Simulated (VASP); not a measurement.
Data:

```
CELL_PARAMETERS angstrom
     -3.23718     3.23718     6.33273
      3.23718    -3.23718     6.33273
      3.23718     3.23718    -6.33273
ATOMIC_POSITIONS crystal
  Rb 0.75000 0.25000 0.50000
  Rb 0.25000 0.75000 0.50000
  Rb 0.50000 0.50000 0.00000
  Li 0.00000 0.00000 0.00000
```

Level of theory: PBEsol GGA, VASP's PBE PAW potentials (set 64) (plane waves; VASP 6.6.1). Numerical set-up: 520 eV cut-off, 8×8×8 Γ-centred mesh, tetrahedra with Blöchl corrections, potentials Rb_sv Li_sv.

The cores are frozen, which limits the accuracy of field gradients.

Q: Give the principal components of the electric field gradient (V/Å²) and the asymmetry η at each nucleus.

A: 
```json
[
 {"atom": "Rb1", "Vxx": "3.3", "Vyy": "3.3", "Vzz": "-6.7", "η": "0.00"},
 {"atom": "Rb2", "Vxx": "3.3", "Vyy": "3.3", "Vzz": "-6.7", "η": "0.00"},
 {"atom": "Rb3", "Vxx": "-8.7", "Vyy": "-8.7", "Vzz": "17.4", "η": "0.00"},
 {"atom": "Li4", "Vxx": "0.05", "Vyy": "0.05", "Vzz": "-0.10", "η": "0.00"}
]
```

The structure comes from a computed database's Rb3Li entry (I4/mmm); how it stands against other phases isn't given here. It was relaxed first.
